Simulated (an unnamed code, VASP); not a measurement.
# OsAu2 (Au-Os-Au stack, (100) layers): VASP beside the unnamed code, part 2 of 2

Aim: how closely do two programs agree when they are given the same cell, functional and k mesh? The cell is taken from a series of runs on this material, whose earlier steps may have relaxed, scaled, displaced or heated it; both programs get it as it stands.

VASP 6.6.1 and the unnamed code.

So far: Set-up; VASP: zone-centre phonons, LDA.

## Step 3: unnamed code: zone-centre phonons, LDA

Level of this step: the unnamed code beside VASP: Kohn-Sham DFT, plane waves, LDA (unnamed code).

The unnamed code runs on its PAW soft_1 files.

The same cell, functional (in two slightly different forms), mesh and smearing now go to the unnamed code, which takes its cutoff from its data sets.

Input file input.yaml:

```yaml
crystal:
  lattice:
    - [2.6484577496, 0.0, 0.0]
    - [0.0, 2.6484577496, 0.0]
    - [0.0, 0.0, 31.4635181842]
  atoms:
    - { symbol: Au, position: [0.0, 0.0, 0.1688594046] }
    - { symbol: Os, position: [0.5, 0.5, 0.2356977359] }
    - { symbol: Au, position: [0.0, 0.0, 0.3025360672] }
  periodic: [true, true, false]
kpoints:
  mp_grid: { grid: [6, 6, 1] }
hamiltonian:
  xc: lda
  pseudopotentials: { kind: paw, paw: { folder: soft_1 }, xc_functional: pbe }
scf:
  occupations: { method: methfessel_paxton, width: 0.2 }
output:
  eigenvalues: true
phonons:
  method: dfpt
  qmesh: [2, 2, 1]
  temperatures: { t_max: 1000, t_step: 50 }
  qpath:
    path: [[0.0, 0.0, 0.0], [0.0, 0.5, 0.0], [0.5, 0.5, 0.0], [0.0, 0.0, 0.0]]
    npoints: 10
```

Launch:

```
dft run input.yaml --threads 4 --pin off --max-ram 12288MiB --backend cpu --events-out ev --progress --plain --runs-dir out
```

Numbers of over 12 decimals in the logs are rounded to 6 here.

Output:

```text
Warning: crystal.symmetry: narrowed to the stabiliser of the run's FFT grids — unitary ops 16 → 8. A phonons.method: dfpt run fills in the rows of the dynamical matrix that it does not solve by its symmetry operations, which is exact only for operations that map its FFT grids onto themselves: filled in by any other, the frequencies could depend on the order in which like atoms are typed, or, by more than the grids' own error, on where the crystal sits among the grids' points. Excluded: 8 operations. The run can therefore solve more perturbations, solve them on more k-points, or both, and cost more. [rest of the remark cut]
Engine: dft, aarch64-unknown-linux-gnu
Pseudopotentials: kind: paw
Pseudopotential: Au, paw, valence charge 19, recommended cutoff 420 eV (normal), soft_1/Au.paw
Pseudopotential: Os, paw, valence charge 16, recommended cutoff 420 eV (normal), soft_1/Os.paw
Functional definition: SPW92
  exchange = slater_x
  correlation = pw_c
Crystal: 3 atoms, lattice volume = 220.695 Å³
Basis set: ecut = 420 eV, 4325 PW (Γ), exchange–correlation on 36×36×432 points (8 copies of the dense FFT grid, shifted against one another)
Bands: 33, of which v1, the nominal top of the filled ones, is band 27 counted from 1 (26 counted from 0)
Symmetry: 16 space group operations
k-points: 10 of 36 (irreducible under 8 space group operations)
Non-local potential: Au, projectors of the file, l = 0: 3, l = 1: 2, l = 2: 2, l = 3: 1
Non-local potential: Os, projectors of the file, l = 0: 3, l = 1: 2, l = 2: 2, l = 3: 1
PAW form: soft (Blöchl's): semilocal exchange-correlation on the pseudo side does not see the compensation charge
PAW frozen core: Au, regenerated for the run's functional, and the local potential with it (the file was generated under x = pbe(κ = 0.804, μ = 0.219515), c = pbe(β = 0.066725))
PAW frozen core: Os, regenerated for the run's functional, and the local potential with it (the file was generated under x = pbe(κ = 0.804, μ = 0.219515), c = pbe(β = 0.066725))
PAW one-centre angular grid: Au, 590 points (default); XC on 64 Gauss nodes
PAW one-centre angular grid: Os, 590 points (default); XC on 64 Gauss nodes
Initial density: superposition of atomic densities (neutral atoms: chi_scale 0, normalization atom)
Initial wavefunctions: pseudopotential atomic-orbital guess
Functional: x = slater, c = lda
SCF iter   1: F=—  HF=-36852.093266 eV  |F-HF|=—  |Δ(HF+E_count)|=         —  Δρ=6.50e-2  dr2=2.88e1  ethr=3.10e-3  ⟨swp⟩=13.7  Hψ=2613  notcnv=0
preconditioner: auto → LDOS  [metal: Δε(μ)=0.094 eV  Ē_g=7.783 eV  σ=0.200 eV  W_gap=0.39  n_scr=20 (ndim 8)  ℏωp=13.7 eV  f_vac=0.745  D(μ)=3.96/eV (n_scr^D=18)  β→1.0]
SCF iter   2: F=—  HF=-36850.633687 eV  |F-HF|=—  |Δ(HF+E_count)|=    1.46e0  S|Δr|=    0.00e0  Δρ=5.18e-2  dr2=4.11e0  ethr=3.10e-3  ⟨swp⟩=4.1  Hψ=1031  notcnv=0  defer=9
SCF iter   3: F=—  HF=-36849.257324 eV  |F-HF|=—  |Δ(HF+E_count)|=    1.38e0  S|Δr|=    0.00e0  Δρ=1.37e-2  dr2=6.06e-1  ethr=3.10e-3  ⟨swp⟩=3.2  Hψ=885  notcnv=0  defer=6
SCF iter   4: F=—  HF=-36849.228215 eV  |F-HF|=—  |Δ(HF+E_count)|=   2.91e-2  S|Δr|=    0.00e0  Δρ=7.72e-3  dr2=1.59e-1  ethr=1.12e-3  ⟨swp⟩=3.0  Hψ=716  notcnv=0  defer=6
SCF iter   5: F=—  HF=-36849.195522 eV  |F-HF|=—  |Δ(HF+E_count)|=   3.27e-2  S|Δr|=    0.00e0  Δρ=3.73e-3  dr2=2.66e-2  ethr=2.94e-4  ⟨swp⟩=3.6  Hψ=714  notcnv=0  defer=5
SCF iter   6: F=—  HF=-36849.195529 eV  |F-HF|=—  |Δ(HF+E_count)|=   7.25e-6  S|Δr|=    0.00e0  Δρ=1.89e-3  dr2=3.55e-3  ethr=4.92e-5  ⟨swp⟩=2.8  Hψ=579  notcnv=0  defer=5
SCF iter   7: F=—  HF=-36849.196881 eV  |F-HF|=—  |Δ(HF+E_count)|=   1.35e-3  S|Δr|=    0.00e0  Δρ=7.86e-4  dr2=1.02e-3  ethr=6.57e-6  ⟨swp⟩=3.3  Hψ=705  notcnv=0  defer=5
SCF iter   8: F=—  HF=-36849.196885 eV  |F-HF|=—  |Δ(HF+E_count)|=   3.72e-6  S|Δr|=    0.00e0  Δρ=3.35e-4  dr2=1.25e-4  ethr=1.89e-6  ⟨swp⟩=3.1  Hψ=644  notcnv=0  defer=5
SCF iter   9: F=—  HF=-36849.196947 eV  |F-HF|=—  |Δ(HF+E_count)|=   6.19e-5  S|Δr|=    0.00e0  Δρ=1.21e-4  dr2=4.44e-5  ethr=2.31e-7  ⟨swp⟩=3.9  Hψ=753  notcnv=0  defer=5
SCF iter  10: F=—  HF=-36849.196960 eV  |F-HF|=—  |Δ(HF+E_count)|=   1.30e-5  S|Δr|=    0.00e0  Δρ=6.03e-5  dr2=3.92e-6  ethr=8.22e-8  ⟨swp⟩=2.9  Hψ=575  notcnv=0  defer=5
SCF iter  11: F=—  HF=-36849.197160 eV  |F-HF|=—  |Δ(HF+E_count)|=   2.01e-4  S|Δr|=    0.00e0  Δρ=1.78e-5  dr2=3.55e-7  ethr=7.25e-9  ⟨swp⟩=4.1  Hψ=639  notcnv=0  defer=5
SCF iter  12: F=—  HF=-36849.197162 eV  |F-HF|=—  |Δ(HF+E_count)|=   1.73e-6  S|Δr|=    0.00e0  Δρ=4.64e-6  dr2=1.75e-8  ethr=6.57e-10  ⟨swp⟩=3.2  Hψ=681  notcnv=0  defer=5
SCF iter  13: F=—  HF=-36849.197162 eV  |F-HF|=—  |Δ(HF+E_count)|=   2.95e-7  S|Δr|=    0.00e0  Δρ=1.13e-6  dr2=1.28e-9  ethr=3.24e-11  ⟨swp⟩=3.5  Hψ=772  notcnv=0  defer=5
SCF iter  14: F=—  HF=-36849.197162 eV  |F-HF|=—  |Δ(HF+E_count)|=   3.58e-8  S|Δr|=    0.00e0  Δρ=3.63e-7  dr2=5.53e-10  ethr=2.38e-12  ⟨swp⟩=4.4  Hψ=888  notcnv=0  defer=5
SCF iter  15: F=—  HF=-36849.197162 eV  |F-HF|=—  |Δ(HF+E_count)|=   5.38e-9  S|Δr|=    0.00e0  Δρ=1.05e-7  dr2=2.12e-11  ethr=1.02e-12  ⟨swp⟩=3.3  Hψ=582  notcnv=0  defer=5
SCF iter  16: F=-36849.197162 eV  HF=-36849.197162 eV  |F-HF|=6.69e-10  |Δ(HF+E_count)|=   2.26e-9  S|Δr|=    0.00e0  Δρ=3.10e-8  dr2=2.27e-12  ethr=1.00e-12  ⟨swp⟩=23.5  Hψ=2761  notcnv=0
SCF 1 converged in 16 iterations: F = -36849.197162 eV  dr2 = 2.27e-12
  greatest PAW one-centre occupation: 1.001 electrons in one spin orbital (limit 2), on the Au atom at site 2 (counted from 0), in its partial waves of l = 0
phonons: the bands overlap, so this run is a metal and interpolates without the dipole-dipole term. If the crystal is really an insulator or semiconductor, its LO-TO splitting is missing
NSCF: frozen V_eff on 10 k-points
WARN: eigensolver did not converge (k=1): 1 band(s) unlocked after 2 eigensolves, warm-restarted (20 sweeps on the last) at ethr=2.70e-12 eV (storage-precision floor; scheduled 1.00e-12 eV) (lowest unlocked band 32, counted from 0; max residual 7.73e-6 eV among the unlocked bands, 7.73e-6 eV over every band; other slots of this pass that fall short are told together in one closing line; warning suppressed until the next SCF loop or pass starts)
WARN: eigensolver did not converge in 7 slots of this pass, the one above among them; of largest residual over every band (k=5): 1 band(s) unlocked (lowest unlocked band 32, counted from 0; max residual 2.11e-3 eV among the unlocked bands, 2.11e-3 eV over every band); of lowest unlocked band (k=1): band 32
NSCF: frozen V_eff on 16 k-points
DFPT response loops at q = (0, 0, 0) (fractional): preconditioner auto → none (partly filled bands, converged f_vac=0.743); β = 0.50; Broyden in place of MSR1
NSCF: frozen V_eff on 32 k-points
DFPT response loops at q = (0, -0.5, 0) (fractional): mixed as the last ones told, above
NSCF: frozen V_eff on 32 k-points
DFPT response loops at q = (-0.5, -0.5, 0) (fractional): mixed as the last ones told, above
SCF converged after 16 iterations
Stability not checked: this state was not tested for a lower state beside it, because cold or Methfessel-Paxton smearing, or corrected tetrahedra, fill the levels in a way that the test cannot read (fill_not_monotonic; see scf.lower_state_search)
Free energy (F): -36849.197162 eV
Harris-Foulkes:  -36849.197162 eV  (|F-HF|=6.69e-10)
Internal energy: -36849.169371 eV  (E = F + TS)
E sigma→0 (E₀):  -36849.190215 eV
Entropy (-TS):   -0.027791 eV (-9.264 meV/atom)
Fermi energy:    -5.702586 eV
--- Per-component energies (eV) ---
  E_band       = -1982.296558
  E_kinetic    = 1650.515919
  E_local      = -221734.457435  (includes V_loc(G=0)·N_el)
  E_nonlocal   = 413.907646
  E_hartree    = 109757.244269
  E_xc         = -660.214355
  E_vxc        = -767.916270  (∫ρ·V_xc dr)
  E_paw        = -27677.511853  (= ΣΔE_a)
  E_vpaw       = -1058.838906  (= ΣTr[D̂ρ^β])
  E_aug_tail   = 0.003521  (compensation charges beyond the density's cutoff)
  E_ewald      = 101399.934601
  E_core_change = 1.408315  (= ΣΔE_core)
  E_smearing   = -0.027791  (= −TS)
  E_closure    = -0.000000  (closes the sum)
  Σ components = -36849.197162   (vs F -36849.197162, Δ=0.00e0)
--- Band table (eV; the first three rows and the last of 10) ---
  k-point 0: bands = [... 23 lower, -8.6042, -7.6105, -7.5776, -6.7414, -5.0308, -5.0308, -5.0306, -3.8772, ... 2 higher]
  k-point 1: bands = [... 23 lower, -8.3462, -8.1005, -8.0897, -6.5488, -5.5236, -4.9341, -4.6026, -2.6232, ... 2 higher]
  k-point 2: bands = [... 23 lower, -8.7023, -8.4594, -6.7100, -6.4013, -5.6745, -4.8834, -3.6852, -0.3973, ... 2 higher]
  k-point 9: bands = [... 23 lower, -6.1919, -6.1914, -5.4435, -1.9254, -1.9254, -1.8409, 1.3753, 1.3753, ... 2 higher]
--- Phonons (Γ-DFPT): 6 representative perturbations + reference (Σ response iterations 32) ---
  ASR residual: 6.759e-5 → 0.000e0 eV/Å²; symmetrization residual: 4.043e-5 eV/Å²
  The last average, over the group as it would stand without the narrowing to the FFT grids, took up to 1.720e-5 eV/Å² of the zone centre's force constants
  ASR residual per site (eV/Å²): 6.76e-5 5.79e-5 4.08e-5
  Γ frequencies (cm⁻¹): 0.00 0.00 0.00 55.98 55.98 89.92 93.75 93.75 148.61
--- Phonons (arbitrary-q DFPT): 3 irreducible q on the 2×2×1 mesh ---
  q = [0.0000, 0.0000, 0.0000] (star 1, of the zone-centre solve; hermiticity 7.76e-6, symmetrization 1.18e-12, taken by the last average 1.65e-6): -0.00 0.00 0.00 55.98 55.98 89.92 93.75 93.75 148.61
  q = [0.0000, -0.5000, 0.0000] (star 2, 9 solved perturbations on 16 of 36 k-point pairs; hermiticity 4.13e-6, symmetrization 2.66e-9, taken by the last average 5.41e-7): -213.55 -209.92 -102.32 32.01 39.91 87.34 102.70 194.81 195.06
  q = [-0.5000, -0.5000, 0.0000] (star 1, 6 solved perturbations in 78 linear systems a pass and spin channel, the states on 16 of 36 k-point pairs; hermiticity 5.22e-7, symmetrization 1.01e-9, taken by the last average 1.95e-7): -354.07 -354.07 -154.03 46.83 72.65 181.57 181.57 181.67 181.67
  sum rule: each row above includes the acoustic sum rule's correction from the zone centre's row sums; it moved no ω² by more than (0.31 cm⁻¹)²
  mesh force constants: q→R imaginary residual 5.51e-18; ASR residual 6.759e-5 → 0.000e0 eV/Å²; symmetrization residual 2.132e-14 eV/Å²
  interpolated dispersion: 31 rows × 9 modes
  density of states and harmonic sums: on the 24×24×1 q-mesh, interpolated from the force constants of a 2×2×1 supercell (no non-analytic term)
  largest difference from the sums on the solved wave vectors: F 7.00e-2 eV, S 7.07e-5 and C_V 2.45e-5 eV/K
  zero-point energy: 0.043465 eV/cell   skipped modes (ω ≤ 0): 273, of them read as no rigid motion or as one in doubt: 270 (2.995e0 modes/cell left out, lowest -354.07 cm⁻¹)   left out of the sums: 3.33e-1 of the cell's modes: C_V's classical limit lies that fraction below 3 k_B per atom; for a crystal, a wire or a layer, F and S can be off by more, and a phonons.interpolated_qmesh denser along its periods is the remedy for the sampling
```

It took 94 s on 4 threads of Arm Neoverse V1, shared host; peak memory 0.8 GiB.

## Step 4: Differences

Known differences besides the potentials themselves: the unnamed code cuts the interaction across the vacuum, VASP repeats the sheet without a dipole correction; VASP's run holds the zone centre alone; the data sets hold 54 valence electrons in the unnamed code (on its PAW soft_1 files) and 30 in VASP; the cutoff is 420 eV in the unnamed code and 600 eV in VASP; VASP's log shows a relativistic correction to its local exchange, the unnamed code's none. Total energies have different zeros and are not compared.

Compared:

```csv
quantity,unnamed code,VASP,difference
optical mode 1 to 2 (cm⁻¹),56.0,56.4,-0.68 %
optical mode 3 (cm⁻¹),89.9,90.9,-1.04 %
optical mode 4 to 5 (cm⁻¹),93.8,93.8,-0.07 %
optical mode 6 (cm⁻¹),148.6,150.0,-0.89 %
```

Modes are paired by rising frequency, not by their patterns, so a pair may set unlike modes beside each other; they are those without the splitting of longitudinal modes. Where the cell holds vacuum, a pressure given here is an average over it and none of the material.

## Step 5: Summary of results

```
r.m.s. difference of the optical zone-centre modes, each program's sorted by frequency (zone-centre phonons, LDA) : 0.71 cm⁻¹
difference in optical mode 3 (zone-centre phonons, LDA)                                                           : -1.0 %
```

What this shows: The r.m.s. difference of the optical zone-centre modes, each program's sorted by frequency is 0.71 cm⁻¹ (zone-centre phonons, LDA). The data sets hold unlike numbers of valence electrons (54 in the unnamed code and 30 in VASP), so part of the differences may come from the potentials. Among the rows given in per cent, the largest difference of the zone-centre phonons, LDA pair is in optical mode 3, -1.0 %. How closely two codes agree says nothing of how well the functional describes the real material.

[Lines on the potential files, build, host, timing and source positions are cut from VASP's logs without a mark.]

[Logs are printed without paths, hosts, clocks, repeated set-up lines and the standing remarks that a program may print on its own settings, such as how far it seeks lower states.]

[Hosts, paths, dates, database ids (printed as entryN), source tags and the programs' standing remarks are cut or masked in the printed files.]

[VASP runs that did not converge can be left out without a line of their own.]
